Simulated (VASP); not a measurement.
Calculation: PBE GGA, VASP's PBE PAW potentials (set 64) (plane waves; VASP 6.6.1).

VASP input:

### POSCAR
```
Si(111) slab
1.0
  3.8668412087   0.0000000000   0.0000000000
 -1.9334201009   3.3487829607   0.0000000000
  0.0000000000   0.0000000000  30.8899935752
Si
10
Cartesian
  0.0000000000   0.0000000000   9.5176746271
 -0.0000015978   2.2325230901   8.8853377022
  1.9334227056   1.1162598706  12.6774885350
  0.0000000000   0.0000000000  11.9053540882
 -0.0000015978   2.2325230901  15.8373945784
  1.9334227056   1.1162598706  15.0525989968
  0.0000000000   0.0000000000  18.9846394870
 -0.0000015978   2.2325230901  18.2125050402
  1.9334227056   1.1162598706  22.0046558730
  0.0000000000   0.0000000000  21.3723189481
```

**INCAR**
```
# general
SYSTEM  =  Si(111) slab
PREC    =  Normal
ENCUT   =  400   # plane-wave cut-off (eV)
LREAL   =  .FALSE.   # projection in real space or not
LASPH   =  .TRUE.   # aspherical one-centre terms

# electronic loop
EDIFF   =  1E-6
NELM    =  100   # most electronic steps
NELMIN  =  4
ALGO    =  Normal   # blocked Davidson

# smearing
ISMEAR  =  1
SIGMA   =  0.1

# functional
GGA     =  PE   # PBE

# output
LWAVE   =  .FALSE.
LCHARG  =  .FALSE.
LORBIT  =  11   # lm-projected
LVHAR   =  .TRUE.

# other
LDIPOL  =  .TRUE.
IDIPOL  =  3
DIPOL   =  0.5 0.5 0.5
```

**KPOINTS**
```
kpoints
0
G
  8 8 1
0 0 0
```

POTCAR, in this order: Si (PBE.64 set). Program: vasp_std. Read from the step before: WAVECAR.

The resulting files:

OSZICAR:
```
       N       E                     dE             d eps       ncg     rms          rms(c)
DAV:   1    -0.516928313011E+02   -0.51693E+02   -0.95429E-05   740   0.571E-02    0.972E-03
DAV:   2    -0.516928163870E+02    0.14914E-04   -0.14017E-04   654   0.680E-02    0.495E-03
DAV:   3    -0.516928151518E+02    0.12352E-05   -0.98481E-06   602   0.201E-02    0.157E-03
DAV:   4    -0.516928153641E+02   -0.21225E-06   -0.21751E-06   508   0.746E-03
   1 F= -.51692815E+02 E0= -.51691158E+02  d E =-.497139E-02
```

OUTCAR:
```
------------------------ aborting loop because EDIFF is reached ----------------------------------------
  FORCE on cell =-STRESS in cart. coord.  units (eV):
  Direction    XX          YY          ZZ          XY          YZ          ZX
  --------------------------------------------------------------------------------------
  Total        1.1091568      1.1091569     -0.0931671      0.0000002      0.0000000     -0.0000000
  in kB        4.4426526      4.4426532     -0.3731745      0.0000007      0.0000000     -0.0000000
  external PRESSURE =       2.8373771 kB  Pullay stress =       0.0000000 kB
  volume of cell :      400.00
      direct lattice vectors                 reciprocal lattice vectors
     3.866841209  0.000000000  0.000000000     0.258609016  0.149307935  0.000000000
    -1.933420101  3.348782961  0.000000000     0.000000000  0.298615948  0.000000000
     0.000000000  0.000000000 30.889993575     0.000000000  0.000000000  0.032372943
 POSITION                                       TOTAL-FORCE (eV/Angst)
 -----------------------------------------------------------------------------------
      0.00000      0.00000      9.51767         0.000000     -0.000000     -0.012527
     -0.00000      2.23252      8.88534        -0.000000      0.000000      0.009563
      1.93342      1.11626     12.67749        -0.000000      0.000000      0.023611
      0.00000      0.00000     11.90535        -0.000000      0.000000     -0.004440
     -0.00000      2.23252     15.83739         0.000000      0.000000      0.016905
      1.93342      1.11626     15.05260        -0.000000     -0.000000     -0.016905
      0.00000      0.00000     18.98464        -0.000000     -0.000000      0.004440
     -0.00000      2.23252     18.21251         0.000000     -0.000000     -0.023611
      1.93342      1.11626     22.00466         0.000000     -0.000000     -0.009563
      0.00000      0.00000     21.37232         0.000000      0.000000      0.012527
 -----------------------------------------------------------------------------------
    total drift:                                0.000000      0.000000      0.000000
  FREE ENERGIE OF THE ION-ELECTRON SYSTEM (eV)
  ---------------------------------------------------
  free  energy   TOTEN  =       -51.6928153641 eV

  energy  without entropy=      -51.6878439731  energy(sigma->0) =      -51.69115823

 total charge

# of ion       s       p       d       tot
------------------------------------------
    1        0.750   0.932   0.000   1.682
    2        0.790   0.882   0.000   1.672
    3        0.758   0.924   0.000   1.682
    4        0.763   0.896   0.000   1.660
    5        0.754   0.921   0.000   1.675
    6        0.754   0.921   0.000   1.675
    7        0.763   0.896   0.000   1.660
    8        0.758   0.924   0.000   1.682
    9        0.790   0.882   0.000   1.672
   10        0.750   0.932   0.000   1.682
--------------------------------------------------
tot          7.632   9.111   0.000  16.743
```
(Selected blocks of OUTCAR.)

### OUTCAR
```
 val. band max:        0.6793987864   @ k =   0.2500   0.2500   0.0000

 cond. band min:       0.6930975284   @ k =   0.3750   0.0000   0.0000


 Fermi energy:         0.6888631553

 k-point     1 :       0.0000    0.0000    0.0000
  band No.  band energies     occupation
      1     -11.2628      2.00000
      2     -10.9508      2.00000
      3     -10.4502      2.00000
      4      -9.7931      2.00000
      5      -9.2516      2.00000
      6      -5.8303      2.00000
      7      -4.5876      2.00000
      8      -3.0595      2.00000
      9      -1.3419      2.00000
     10      -0.6868      2.00000
     11      -0.6868      2.00000
     12      -0.5363      2.00000
     13      -0.5363      2.00000
     14      -0.2867      2.00000
     15      -0.2867      2.00000
     16       0.0491      2.00000
     17       0.0492      2.00000
     18       0.3305      2.00000
     19       0.3305      2.00000
     20       0.7582      0.08482
     21       1.3725     -0.00000
     22       1.9850     -0.00000
     23       2.2501     -0.00000
     24       2.5448     -0.00000
     25       3.1006      0.00000
     26       3.2591      0.00000

 k-point     2 :       0.1250    0.0000    0.0000
  band No.  band energies     occupation
      1     -11.0844      2.00000
      2     -10.7730      2.00000
      3     -10.2734      2.00000
      4      -9.6164      2.00000
      5      -9.0732      2.00000
      6      -5.7555      2.00000
      7      -4.5376      2.00000
      8      -3.0813      2.00000
      9      -1.9103      2.00000
     10      -1.7741      2.00000
     11      -1.6058      2.00000
     12      -1.2682      2.00000
     13      -1.0746      2.00000
     14      -0.9727      2.00000
     15      -0.8853      2.00000
     16      -0.6877      2.00000
     17      -0.5791      2.00000
     18      -0.1865      2.00000
     19       0.1262      2.00000
     20       0.8923     -0.01429
     21       1.2557     -0.00000
     22       2.6461     -0.00000
...
```

The cell is a thin slab with vacuum, built from Si (diamond): (111) face. It is the unreconstructed 1×1 surface, run without spin polarisation. Real Si(111) surfaces reconstruct into larger cells, so the partly filled bands at the Fermi level are those of this model surface.
